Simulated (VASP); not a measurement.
# AgF in VASP: notebook, part 2 of 2

VASP 6.6.1. Earlier steps stand in the parts before.

**3. Single point, r2SCAN (strain -1.8%)**

File POSCAR:

```
AgF
1.0
    0.0000000000      2.6273832978      2.6273832978
    2.6273832978      0.0000000000      2.6273832978
    2.6273832978      2.6273832978      0.0000000000
Ag F
1 1
Direct
    0.0000000000      0.0000000000      0.0000000000
    0.2500000000      0.2500000000      0.2500000000
```

File INCAR.step1:

```
SYSTEM = AgF
PREC     = Accurate       ! precision mode
ENCUT    = 660            ! plane-wave cutoff, eV
ISMEAR   = -1             ! smearing method
SIGMA    = 0.02           ! smearing width, eV
LREAL    = .FALSE.        ! projectors in reciprocal space
LASPH    = .TRUE.         ! aspherical terms in the spheres
NELM     = 120            ! most SCF steps
NBANDS   = 16             ! bands
GGA      = PE             ! functional
ALGO     = Normal         ! electronic algorithm
EDIFF    = 1E-5           ! SCF threshold, eV
LWAVE    = .TRUE.         ! write WAVECAR
LCHARG   = .FALSE.        ! write CHGCAR
GGA_COMPAT= .FALSE.
```

File INCAR.step2:

```
SYSTEM = AgF
PREC     = Accurate       ! precision mode
ENCUT    = 660            ! plane-wave cutoff, eV
EDIFF    = 1E-6           ! SCF threshold, eV
ISMEAR   = -1             ! smearing method
SIGMA    = 0.02           ! smearing width, eV
LREAL    = .FALSE.        ! projectors in reciprocal space
LASPH    = .TRUE.         ! aspherical terms in the spheres
NELM     = 120            ! most SCF steps
ALGO     = Normal         ! electronic algorithm
ISIF     = 2              ! what is computed and relaxed
LWAVE    = .FALSE.        ! write WAVECAR
LCHARG   = .FALSE.        ! write CHGCAR
METAGGA  = R2SCAN         ! meta-GGA
LMIXTAU  = .TRUE.       
NBANDS   = 16             ! bands
ISTART   = 1            
GGA_COMPAT= .FALSE.
```

File KPOINTS:

```
regular mesh
0
G
  8 8 8
  0 0 0
```

Potentials or basis: VASP PAW PBE potentials, release 64 (Ag, F).

Command:

```bash
> cat potpaw_PBE.64/Ag/POTCAR potpaw_PBE.64/F/POTCAR > POTCAR
> cp INCAR.step1 INCAR
> mpirun -np 1 vasp_std > vasp.out
> cp INCAR.step2 INCAR
> mpirun -np 1 vasp_std > vasp.out
```

OUTCAR:

```text
SYSTEM = AgF
   PREC = Accurate
   ENCUT = 660
   EDIFF = 1E-6
   ISMEAR = -1
   LREAL = .FALSE.
   LASPH = .TRUE.
   NELM = 120
   ISIF = 2
   METAGGA = R2SCAN
   ISTART = 1

 ion  position               nearest neighbor table
   1  0.000  0.000  0.000-   2 2.28   2 2.28   2 2.28   2 2.28
   2  0.250  0.250  0.250-   1 2.28   1 2.28   1 2.28   1 2.28

  LATTYP: Found a face centered cubic cell.
 ALAT       =     5.2547665956

  Lattice vectors:

 A1 = (   0.0000000000,   2.6273832978,   2.6273832978)
 A2 = (   2.6273832978,   0.0000000000,   2.6273832978)
 A3 = (   2.6273832978,   2.6273832978,   0.0000000000)

Analysis of symmetry for initial positions (statically):
=====================================================================
 Subroutine PRICEL returns:
 Original cell was already a primitive cell.

 Routine SETGRP: Setting up the symmetry group for a
 face centered cubic supercell.

 Subroutine GETGRP returns: Found 24 space group operations
 (whereof 24 operations were pure point group operations)
 out of a pool of 48 trial point group operations.

The static configuration has the point symmetry T_d .

Analysis of symmetry for dynamics (positions and initial velocities):
=====================================================================
 Subroutine PRICEL returns:
 Original cell was already a primitive cell.

 Routine SETGRP: Setting up the symmetry group for a
 face centered cubic supercell.

 Subroutine GETGRP returns: Found 24 space group operations
 (whereof 24 operations were pure point group operations)
 out of a pool of 48 trial point group operations.

The dynamic configuration has the point symmetry T_d .

 Subroutine INISYM returns: Found 24 space group operations
 (whereof 24 operations are pure point group operations),
 and found     1 'primitive' translations

----------------------------------------------------------------------------------------

                                     Primitive cell

  volume of cell :      36.2744

  direct lattice vectors                    reciprocal lattice vectors
     0.000000000  2.627383298  2.627383298    -0.190303410  0.190303410  0.190303410
     2.627383298  0.000000000  2.627383298     0.190303410 -0.190303410  0.190303410
     2.627383298  2.627383298  0.000000000     0.190303410  0.190303410 -0.190303410

  length of vectors
     3.715681093  3.715681093  3.715681093     0.329615174  0.329615174  0.329615174

  position of ions in fractional coordinates (direct lattice)
     0.000000000  0.000000000  0.000000000
     0.250000000  0.250000000  0.250000000

  ion indices of the primitive-cell ions
   primitive index   ion index
                 1           1
                 2           2

----------------------------------------------------------------------------------------

 KPOINTS: regular mesh

Automatic generation of k-mesh.
 Grid dimensions read from file:
 generate k-points for:    8    8    8

 Generating k-lattice:

  Cartesian coordinates                     Fractional coordinates (reciprocal lattice)
    -0.023787926  0.023787926  0.023787926     0.125000000  0.000000000  0.000000000
     0.023787926 -0.023787926  0.023787926     0.000000000  0.125000000  0.000000000
     0.023787926  0.023787926 -0.023787926     0.000000000  0.000000000  0.125000000

  Length of vectors
     0.041201897  0.041201897  0.041201897

  Shift w.r.t. Gamma in fractional coordinates (k-lattice)
     0.000000000  0.000000000  0.000000000

 Subroutine IBZKPT returns following result:
 ===========================================

 Found     29 irreducible k-points:

 Following reciprocal coordinates:
            Coordinates               Weight
  0.000000  0.000000  0.000000      1.000000
  0.125000  0.000000  0.000000      8.000000
  0.250000  0.000000  0.000000      8.000000
  0.375000  0.000000  0.000000      8.000000
  0.500000  0.000000  0.000000      4.000000
  0.125000  0.125000  0.000000      6.000000
[... 16 lines left out ...]
  0.500000  0.250000  0.125000     48.000000
 -0.375000  0.250000  0.125000     24.000000
 [... further k-points ...]
   k-points           NKPTS =     29   k-points in BZ     NKDIM =     29   number of bands    NBANDS=     16
   number of dos      NEDOS =    301   number of ions     NIONS =      2
   total plane-waves  NPLWV =  32768
   dimension x,y,z NGX =    32 NGY =   32 NGZ =   32
   dimension x,y,z NGXF=    64 NGYF=   64 NGZF=   64
   ions per type =               1   1
   NGX,Y,Z   is equivalent  to a cutoff of  14.32, 14.32, 14.32 a.u.
   NGXF,Y,Z  is equivalent  to a cutoff of  28.63, 28.63, 28.63 a.u.
 SYSTEM =  AgF
   PREC   = accura    normal or accurate (medium, high low for compatibility)
   ISTART =      1    job   : 0-new  1-cont  2-samecut
   ICHARG =      0    charge: 1-file 2-atom 10-const
   ISPIN  =      1    spin polarized calculation?
   LNONCOLLINEAR =      F non collinear calculations
   LSORBIT =      F    spin-orbit coupling
   LASPH  =      T    aspherical Exc in radial PAW
   ENCUT  =  660.0 eV  48.51 Ry    6.96 a.u.   7.78  7.78  7.78*2*pi/ulx,y,z
   NELM   =    120;   NELMIN=  2; NELMDL=  0     # of ELM steps
   EDIFF  = 0.1E-05   stopping-criterion for ELM
   LREAL  =      F    real-space projection
   EDIFFG = 0.1E-04   stopping-criterion for IOM
   NSW    =      0    number of steps for IOM
   IBRION =     -1    ionic relax: 0-MD 1-quasi-New 2-CG
   NFREE  =      0    steps in history (QN), initial steepest desc. (CG)
   ISIF   =      2    stress and relaxation
   ISYM   =      2    0-nonsym 1-usesym 2-fastsym
   POTIM  = 0.5000    time-step for ionic-motion
   TEBEG  =    0.0;   TEEND  =   0.0 temperature during run
   PSTRESS=    0.0 pullay stress
   NELECT =      18.0000    total number of electrons
   NUPDOWN=      -1.0000    fix difference up-down
   EMIN   =  10.00;   EMAX   =-10.00  energy-range for DOS
   EFERMI =   0.00;   METHOD = LEGACY
   ISMEAR =    -1;   SIGMA  =   0.02  broadening in eV -4-tet -1-fermi 0-gaus
   EFERMI_NEDOS =   21; number of points for ismear=-14 and -15
   IALGO  =     38    algorithm
   IMIX   =      4    mixing-type and parameters
     AMIX     =   0.40;   BMIX     =  1.00
     AMIX_MAG =   1.60;   BMIX_MAG =  1.00
  volume/ion in A,a.u.               =      18.14       122.40
  Fermi-wavevector in a.u.,A,eV,Ry     =   1.296081  2.449238 22.855429  1.679827
  Thomas-Fermi vector in A             =   2.427560
   LORBIT       =      0    0 simple, 1 ext, 2 COOP (PROOUT), +10 PAW based schemes
   METAGGA = R2SCAN    functional components
   LHFCALC =     F    Hartree Fock is set to
   AEXX    =    0.0000 exact exchange contribution
   IVDW    =     0    specifies the selected vdW correction
   LEPSILON=     F    determine dielectric tensor
   LRPA    =     F    only Hartree local field effects (RPA)
 non-spin polarized calculation
  energy-cutoff  :      660.00
  volume of cell :       36.27
 maximum number of plane-waves:      1411
   NGX = 15   NGY = 15   NGZ = 15

 number of electron      18.0000002 magnetization

 Free energy of the ion-electron system (eV)
  ---------------------------------------------------
  ext. energy  EPLUGINS =         0.00000000
  ---------------------------------------------------
  free energy    TOTEN  =       -26.43139805 eV

  energy without entropy =      -26.43136788  energy(sigma->0) =      -26.43138297

 E-fermi :   1.5512     XC(G=0):  -9.8922

 val. band max:        1.4423763646   @ k =   0.0000   0.0000   0.0000
 cond. band min:       1.6192995190   @ k =   0.0000   0.0000   0.0000
 fundamental gap:      0.1769231544
 Fermi energy:         1.5511773150

 k-point     1 :       0.0000    0.0000    0.0000
  band No.  band energies     occupation
      1     -22.1537      2.00000
      2      -3.4151      2.00000
      3      -3.4151      2.00000
      4      -3.4151      2.00000
      5      -0.0243      2.00000
      6      -0.0243      2.00000
[... 8 lines left out ...]
     15      20.0689      0.00000
     16      20.0690      0.00000

 k-point     2 :       0.1250    0.0000    0.0000
  band No.  band energies     occupation
      1     -22.1443      2.00000
      2      -3.4585      2.00000
      3      -3.3823      2.00000
      4      -3.3823      2.00000
      5      -0.0363      2.00000
      6      -0.0363      2.00000
[... 8 lines left out ...]
     15      19.8068      0.00000
     16      19.8068      0.00000
[... 387 lines left out ...]
      5      -0.1124      2.00000
      6       0.0476      2.00000
[... 8 lines left out ...]
     15      20.0515      0.00000
     16      21.8921      0.00000

 k-point    24 :      -0.3750    0.2500    0.1250
  band No.  band energies     occupation
      1     -22.0799      2.00000
      2      -3.3510      2.00000
      3      -3.2130      2.00000
      4      -3.0697      2.00000
      5      -0.1349      2.00000
      6       0.0360      2.00000
[... 8 lines left out ...]
     15      19.9241      0.00000
     16      22.5830      0.00000

 [... further k-points ...]
[... 5 lines left out ...]
  --------------------------------------------------------------------------------------
  -------------------------------------------------------------------------------------
  Total        0.6747799      0.6747799      0.6747799      0.0000000     -0.0000000      0.0000000
  in kB       29.8038548     29.8038548     29.8038548      0.0000000     -0.0000000      0.0000000
  external PRESSURE =      29.8038548 kB  Pullay stress =       0.0000000 kB

 VOLUME and BASIS-vectors are now :
 -----------------------------------------------------------------------------
  energy-cutoff  :      660.00
  volume of cell :       36.27
      direct lattice vectors                 reciprocal lattice vectors
     0.000000000  2.627383298  2.627383298    -0.190303410  0.190303410  0.190303410
     2.627383298  0.000000000  2.627383298     0.190303410 -0.190303410  0.190303410
     2.627383298  2.627383298  0.000000000     0.190303410  0.190303410 -0.190303410

 POSITION                                       TOTAL-FORCE (eV/Angst)
 -----------------------------------------------------------------------------------
      0.00000      0.00000      0.00000        -0.000000      0.000000      0.000000
      1.31369      1.31369      1.31369         0.000000     -0.000000     -0.000000
 -----------------------------------------------------------------------------------
    total drift:                               -0.000000     -0.000000     -0.000000

  FREE ENERGIE OF THE ION-ELECTRON SYSTEM (eV)
  ---------------------------------------------------
  free  energy   TOTEN  =       -26.4313980492 eV

  energy  without entropy=      -26.4313678826  energy(sigma->0) =      -26.43138297
```

Wall time 36 s (1 thread of Intel Xeon 8481C, shared host); peak memory 0.19 GiB.

What came out:

```
Free energy            : -26.4314 eV
Pressure               : 3.0 GPa
Band gap on the k mesh : 0.18 eV
```

Levels at points of the mesh, in eV from the valence-band top:
| k point | band 6 | band 7 | band 8 | band 9 | band 10 | band 11 | band 12 | band 13 |
| --- | --- | --- | --- | --- | --- | --- | --- | --- |
| (0.00, 0.00, 0.00) | -1.47 | 0.00 | 0.00 | 0.00 | 0.18 | 14.00 | 14.00 | 14.00 |
| (0.50, 0.00, 0.00) | -1.36 | -1.36 | -0.39 | -0.39 | 5.02 | 5.81 | 13.61 | 13.61 |
| (0.50, 0.50, 0.00) | -1.24 | -1.21 | -0.77 | -0.77 | 6.06 | 7.21 | 11.39 | 12.04 |

Caveat: the cell differs from its parent crystal (strain -1.8%); the structure was generated, so it needn't be the stable form of AgF; semilocal functionals underestimate gaps, and a narrow one can read as zero; the PAW data sets were made with another functional, which shifts forces and pressure a little.
